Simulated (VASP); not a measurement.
# LuSb (Fm-3m) in VASP: single point with PBEsol

Aim: the single point of LuSb with PBEsol.

Program: VASP 6.6.1. These are calculated values, not measurements. Logs are shortened: lines on timing, memory, paths and dates and some standing lists are left out, and cuts for length are marked.

### 1 The cell of the first run

It takes space group Fm-3m (No. 225, cubic). The conventional cell has a = 6.150 Å, b = 6.150 Å, c = 6.150 Å, α = 90.00°, β = 90.00°, γ = 90.00°. Within 4.0 Å of Lu (site symmetry m-3m) lie 6 Sb at 3.08 Å. Sb (site symmetry m-3m) has 6 Lu at 3.08 Å within 4.0 Å.

### 2 Single point, PBEsol

File INCAR:

```
ALGO = Normal
EDIFF = 1E-6
ENCUT = 520
GGA = PS
ISIF = 2
ISMEAR = 0
LASPH = T
LCHARG = F
LREAL = F
LWAVE = F
NBANDS = 22
NELM = 80
PREC = Accurate
SIGMA = 0.05
```

File KPOINTS:

```
k-points
0
Gamma
  10 10 10
```

File POSCAR:

```
LuSb
1.0
    0.0000000000      3.0752447563      3.0752447563
    3.0752447563      0.0000000000      3.0752447563
    3.0752447563      3.0752447563      0.0000000000
Lu Sb
1 1
Direct
    0.5000000000      0.5000000000      0.5000000000
    0.0000000000      0.0000000000      0.0000000000
```

Potentials or basis: VASP PAW PBE potentials, release 64 (Lu, Sb).

Launch:

```bash
$ cat potpaw_PBE.64/Lu/POTCAR potpaw_PBE.64/Sb/POTCAR > POTCAR
$ mpirun -np 1 vasp_std > vasp.out
```

OUTCAR:

```text
EDIFF = 1E-6
   ENCUT = 520
   GGA = PS
   ISIF = 2
   ISMEAR = 0
   LASPH = T
   LREAL = F
   NELM = 80
   PREC = Accurate

 ion  position               nearest neighbor table
   1  0.500  0.500  0.500-   2 3.08   2 3.08   2 3.08   2 3.08   2 3.08   2 3.08
   2  0.000  0.000  0.000-   1 3.08   1 3.08   1 3.08   1 3.08   1 3.08   1 3.08

  LATTYP: Found a face centered cubic cell.
 ALAT       =     6.1504895126

  Lattice vectors:

 A1 = (   0.0000000000,   3.0752447563,   3.0752447563)
 A2 = (   3.0752447563,   0.0000000000,   3.0752447563)
 A3 = (   3.0752447563,   3.0752447563,   0.0000000000)

Analysis of symmetry for initial positions (statically):
=====================================================================
 Subroutine PRICEL returns:
 Original cell was already a primitive cell.

 Routine SETGRP: Setting up the symmetry group for a
 face centered cubic supercell.

 Subroutine GETGRP returns: Found 48 space group operations
 (whereof 48 operations were pure point group operations)
 out of a pool of 48 trial point group operations.

The static configuration has the point symmetry O_h .

Analysis of symmetry for dynamics (positions and initial velocities):
=====================================================================
 Subroutine PRICEL returns:
 Original cell was already a primitive cell.

 Routine SETGRP: Setting up the symmetry group for a
 face centered cubic supercell.

 Subroutine GETGRP returns: Found 48 space group operations
 (whereof 48 operations were pure point group operations)
 out of a pool of 48 trial point group operations.

The dynamic configuration has the point symmetry O_h .

 Subroutine INISYM returns: Found 48 space group operations
 (whereof 48 operations are pure point group operations),
 and found     1 'primitive' translations

----------------------------------------------------------------------------------------

                                     Primitive cell

  volume of cell :      58.1660

  direct lattice vectors                    reciprocal lattice vectors
     0.000000000  3.075244756  3.075244756    -0.162588685  0.162588685  0.162588685
     3.075244756  0.000000000  3.075244756     0.162588685 -0.162588685  0.162588685
     3.075244756  3.075244756  0.000000000     0.162588685  0.162588685 -0.162588685

  length of vectors
     4.349052842  4.349052842  4.349052842     0.281611863  0.281611863  0.281611863

  position of ions in fractional coordinates (direct lattice)
     0.500000000  0.500000000  0.500000000
     0.000000000  0.000000000  0.000000000

  ion indices of the primitive-cell ions
   primitive index   ion index
                 1           1
                 2           2

----------------------------------------------------------------------------------------

 KPOINTS: k-points

Automatic generation of k-mesh.
 Grid dimensions read from file:
 generate k-points for:   10   10   10

 Generating k-lattice:

  Cartesian coordinates                     Fractional coordinates (reciprocal lattice)
    -0.016258868  0.016258868  0.016258868     0.100000000  0.000000000  0.000000000
     0.016258868 -0.016258868  0.016258868     0.000000000  0.100000000  0.000000000
     0.016258868  0.016258868 -0.016258868     0.000000000  0.000000000  0.100000000

  Length of vectors
     0.028161186  0.028161186  0.028161186

  Shift w.r.t. Gamma in fractional coordinates (k-lattice)
     0.000000000  0.000000000  0.000000000

 Subroutine IBZKPT returns following result:
 ===========================================

 Found     47 irreducible k-points:

 Following reciprocal coordinates:
            Coordinates               Weight
  0.000000  0.000000  0.000000      1.000000
  0.100000  0.000000  0.000000      8.000000
  0.200000  0.000000  0.000000      8.000000
  0.300000  0.000000  0.000000      8.000000
  0.400000  0.000000  0.000000      8.000000
  0.500000  0.000000  0.000000      4.000000
[... 16 lines left out ...]
  0.300000  0.300000  0.000000      6.000000
  0.400000  0.300000  0.000000     24.000000
 [... further k-points ...]
   k-points           NKPTS =     47   k-points in BZ     NKDIM =     47   number of bands    NBANDS=     22
   number of dos      NEDOS =    301   number of ions     NIONS =      2
   total plane-waves  NPLWV =  32768
   dimension x,y,z NGX =    32 NGY =   32 NGZ =   32
   dimension x,y,z NGXF=    64 NGYF=   64 NGZF=   64
   ions per type =               1   1
   NGX,Y,Z   is equivalent  to a cutoff of  12.23, 12.23, 12.23 a.u.
   NGXF,Y,Z  is equivalent  to a cutoff of  24.46, 24.46, 24.46 a.u.
 SYSTEM =  unknown system
   PREC   = accura    normal or accurate (medium, high low for compatibility)
   ISTART =      0    job   : 0-new  1-cont  2-samecut
   ICHARG =      2    charge: 1-file 2-atom 10-const
   ISPIN  =      1    spin polarized calculation?
   LNONCOLLINEAR =      F non collinear calculations
   LSORBIT =      F    spin-orbit coupling
   LASPH  =      T    aspherical Exc in radial PAW
   ENCUT  =  520.0 eV  38.22 Ry    6.18 a.u.   8.09  8.09  8.09*2*pi/ulx,y,z
   NELM   =     80;   NELMIN=  2; NELMDL= -5     # of ELM steps
   EDIFF  = 0.1E-05   stopping-criterion for ELM
   LREAL  =      F    real-space projection
   EDIFFG = 0.1E-04   stopping-criterion for IOM
   NSW    =      0    number of steps for IOM
   IBRION =     -1    ionic relax: 0-MD 1-quasi-New 2-CG
   NFREE  =      0    steps in history (QN), initial steepest desc. (CG)
   ISIF   =      2    stress and relaxation
   ISYM   =      2    0-nonsym 1-usesym 2-fastsym
   POTIM  = 0.5000    time-step for ionic-motion
   TEBEG  =    0.0;   TEEND  =   0.0 temperature during run
   PSTRESS=    0.0 pullay stress
   NELECT =      30.0000    total number of electrons
   NUPDOWN=      -1.0000    fix difference up-down
   EMIN   =  10.00;   EMAX   =-10.00  energy-range for DOS
   EFERMI =   0.00;   METHOD = LEGACY
   ISMEAR =     0;   SIGMA  =   0.05  broadening in eV -4-tet -1-fermi 0-gaus
   EFERMI_NEDOS =   21; number of points for ismear=-14 and -15
   IALGO  =     38    algorithm
   IMIX   =      4    mixing-type and parameters
     AMIX     =   0.40;   BMIX     =  1.00
     AMIX_MAG =   1.60;   BMIX_MAG =  1.00
  volume/ion in A,a.u.               =      29.08       196.26
  Fermi-wavevector in a.u.,A,eV,Ry     =   1.312882  2.480986 23.451792  1.723658
  Thomas-Fermi vector in A             =   2.443243
   LORBIT       =      0    0 simple, 1 ext, 2 COOP (PROOUT), +10 PAW based schemes
   GGA     = PS    functional components
   LHFCALC =     F    Hartree Fock is set to
   AEXX    =    0.0000 exact exchange contribution
   IVDW    =     0    specifies the selected vdW correction
   LEPSILON=     F    determine dielectric tensor
   LRPA    =     F    only Hartree local field effects (RPA)
 non-spin polarized calculation
 Gauss-broadening in eV      SIGMA  =   0.05
  energy-cutoff  :      520.00
  volume of cell :       58.17
 maximum number of plane-waves:      1588
   NGX = 17   NGY = 17   NGZ = 17

 number of electron      30.0000004 magnetization

 Free energy of the ion-electron system (eV)
  ---------------------------------------------------
  ext. energy  EPLUGINS =         0.00000000
  ---------------------------------------------------
  free energy    TOTEN  =       -11.49276659 eV

  energy without entropy =      -11.49166507  energy(sigma->0) =      -11.49221583

 E-fermi :   4.6002     XC(G=0): -10.2529

 val. band max:        4.5975184522   @ k =   0.5000   0.4000   0.0000
 cond. band min:       4.6357644418   @ k =   0.1000   0.0000   0.0000
 fundamental gap:      0.0382459896
 Fermi energy:         4.6002356682

 k-point     1 :       0.0000    0.0000    0.0000
  band No.  band energies     occupation
      1     -52.1722      2.00000
      2     -22.8026      2.00000
      3     -22.8026      2.00000
      4     -22.8026      2.00000
      5      -5.7139      2.00000
      6      -0.8576      2.00000
[... 14 lines left out ...]
     21       7.7542      0.00000
     22      11.2196      0.00000

 k-point     2 :       0.1000    0.0000    0.0000
  band No.  band energies     occupation
      1     -52.1721      2.00000
      2     -22.8076      2.00000
      3     -22.8030      2.00000
      4     -22.8030      2.00000
      5      -5.6038      2.00000
      6      -0.8583      2.00000
[... 14 lines left out ...]
     21       8.5998      0.00000
     22      11.5492      0.00000

 k-point     3 :       0.2000    0.0000    0.0000
  band No.  band energies     occupation
      1     -52.1719      2.00000
      2     -22.8205      2.00000
      3     -22.8037      2.00000
      4     -22.8037      2.00000
      5      -5.2881      2.00000
      6      -0.8592      2.00000
[... 14 lines left out ...]
     21      10.0036      0.00000
     22      11.9288      0.00000

 k-point     4 :       0.3000    0.0000    0.0000
  band No.  band energies     occupation
      1     -52.1716      2.00000
      2     -22.8362      2.00000
      3     -22.8045      2.00000
      4     -22.8045      2.00000
      5      -4.8207      2.00000
      6      -0.8563      2.00000
[... 14 lines left out ...]
     21       9.8800      0.00000
     22      12.4885      0.00000

 k-point     5 :       0.4000    0.0000    0.0000
  band No.  band energies     occupation
      1     -52.1714      2.00000
      2     -22.8489      2.00000
      3     -22.8052      2.00000
      4     -22.8052      2.00000
      5      -4.3328      2.00000
      6      -0.8425      2.00000
[... 417 lines left out ...]
 k-point    22 :      -0.2000    0.2000    0.0000
  band No.  band energies     occupation
      1     -52.1715      2.00000
      2     -22.8326      2.00000
      3     -22.8158      2.00000
      4     -22.8034      2.00000
      5      -4.7142      2.00000
      6      -0.8481      2.00000
[... 14 lines left out ...]
     21      10.9557      0.00000
     22      12.2306      0.00000

 k-point    23 :       0.3000    0.3000    0.0000
  band No.  band energies     occupation
      1     -52.1714      2.00000
      2     -22.8305      2.00000
      3     -22.8144      2.00000
      4     -22.8144      2.00000
      5      -4.7233      2.00000
      6      -0.8479      2.00000
[... 14 lines left out ...]
     21       9.8617      0.00000
     22      13.6414      0.00000

 k-point    24 :       0.4000    0.3000    0.0000
  band No.  band energies     occupation
      1     -52.1712      2.00000
      2     -22.8375      2.00000
      3     -22.8173      2.00000
      4     -22.8160      2.00000
      5      -4.4780      2.00000
      6      -0.8479      2.00000
[... 14 lines left out ...]
     21       9.4919      0.00000
     22      13.2117      0.00000

 [... further k-points ...]
[... 5 lines left out ...]
  --------------------------------------------------------------------------------------
  -------------------------------------------------------------------------------------
  Total       -1.5660720     -1.5660720     -1.5660720      0.0000000     -0.0000000     -0.0000000
  in kB      -43.1373287    -43.1373287    -43.1373287      0.0000000     -0.0000000     -0.0000000
  external PRESSURE =     -43.1373287 kB  Pullay stress =       0.0000000 kB

 VOLUME and BASIS-vectors are now :
 -----------------------------------------------------------------------------
  energy-cutoff  :      520.00
  volume of cell :       58.17
      direct lattice vectors                 reciprocal lattice vectors
     0.000000000  3.075244756  3.075244756    -0.162588685  0.162588685  0.162588685
     3.075244756  0.000000000  3.075244756     0.162588685 -0.162588685  0.162588685
     3.075244756  3.075244756  0.000000000     0.162588685  0.162588685 -0.162588685

 POSITION                                       TOTAL-FORCE (eV/Angst)
 -----------------------------------------------------------------------------------
      3.07524      3.07524      3.07524        -0.000000     -0.000000      0.000000
      0.00000      0.00000      0.00000         0.000000      0.000000     -0.000000
 -----------------------------------------------------------------------------------
    total drift:                               -0.000000     -0.000000      0.000000

  FREE ENERGIE OF THE ION-ELECTRON SYSTEM (eV)
  ---------------------------------------------------
  free  energy   TOTEN  =       -11.4927665888 eV

  energy  without entropy=      -11.4916650661  energy(sigma->0) =      -11.49221583
```

Run time: 35 s. Hardware: 1 thread of Intel Xeon Platinum 8259CL at 2.50GHz (Skylake/Cascade Lake), shared host; peak memory 0.22 GiB.

Results:

```
Free energy            : -11.4928 eV
Pressure               : -4.3 GPa
Band gap on the k mesh : zero (band 15 reaches 5.29 eV, above the bottom of band 16 at 4.10 eV)
```

Caveat: the PAW data sets were made with another functional, which shifts forces and pressure a little; spin-orbit coupling is left out, which moves the levels of the heavy elements.
